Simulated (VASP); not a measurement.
Wanted: the native input for a VASP 6.6.1 run.

```
Task                               : single point
Functional                         : PBE0
Dispersion                         : TS
Potentials or basis                : VASP PAW PBE potentials, release 64 (F_h, S_h)
Cutoff                             : 900 eV
k mesh                             : 1 × 1 × 1
Occupations                        : gaussian, width 0.01 eV
Spin                               : no spin polarisation
Grid for exact exchange (PRECFOCK) : Normal
Exchange at q = 0                  : default
Further INCAR settings             : ALGO = Normal; EDIFF = 1e-06; NBANDS = 25
```

The system is F4S, in a box.

```
CELL_PARAMETERS angstrom
12.00000 0.00000 0.00000
0.00000 11.00000 0.00000
0.00000 0.00000 12.00000
ATOMIC_POSITIONS crystal
F 0.45029 0.45106 0.58746
F 0.62512 0.42979 0.53068
F 0.37705 0.46476 0.41821
F 0.53044 0.57403 0.44280
S 0.50239 0.43930 0.46947
```

One way to write it, as run:

POSCAR

```
SF4
1.0
   12.0000000000      0.0000000000      0.0000000000
    0.0000000000     11.0000000000      0.0000000000
    0.0000000000      0.0000000000     12.0000000000
F S
4 1
Direct
    0.4502916700      0.4510636400      0.5874583300
    0.6251166700      0.4297909100      0.5306750000
    0.3770500000      0.4647636400      0.4182083300
    0.5304416700      0.5740272700      0.4428000000
    0.5023916700      0.4393000000      0.4694750000
```

INCAR.step1

```
SYSTEM = SF4
PREC = Accurate
ENCUT = 900
EDIFF = 1E-5
ISMEAR = 0
SIGMA = 0.01
LREAL = .FALSE.
LASPH = .TRUE.
NELM = 60
ALGO = Normal
ISIF = 2
LWAVE = .TRUE.
LCHARG = .FALSE.
NBANDS = 25
GGA = PE
```

INCAR.step2

```
SYSTEM = SF4
PREC = Accurate
ENCUT = 900
EDIFF = 1E-6
ISMEAR = 0
SIGMA = 0.01
LREAL = .FALSE.
LASPH = .TRUE.
NELM = 60
ALGO = Normal
ISIF = 2
LWAVE = .FALSE.
LCHARG = .FALSE.
GGA = PE
LHFCALC = .TRUE.
AEXX = 0.25
PRECFOCK = Normal
IVDW = 2
NBANDS = 25
ISTART = 1
```

KPOINTS

```
regular mesh
0
G
  1 1 1
  0 0 0
```

Potentials or basis: VASP PAW PBE potentials, release 64 (F_h, S_h).

Run with:

```sh
$ cat potpaw_PBE.64/F_h/POTCAR potpaw_PBE.64/S_h/POTCAR > POTCAR
$ cp INCAR.step1 INCAR
$ mpirun -np 1 vasp_gam > vasp.out
$ cp INCAR.step2 INCAR
$ mpirun -np 1 vasp_gam > vasp.out
```

It gave:

```
Largest force                   : 0.158 eV/Å
Gap between the frontier levels : 7.90 eV
Hirshfeld charges               : F -0.07, -0.20; S +0.54 e
Dispersion energy per atom      : -0.001 eV
```

Caveat: the PAW data sets were made with another functional, which shifts forces and pressure a little.

Run time: 15 min on 1 thread of Intel(R) Xeon(R) Platinum 8488C (Sapphire Rapids), on a shared host, peak memory 2.2 GiB.
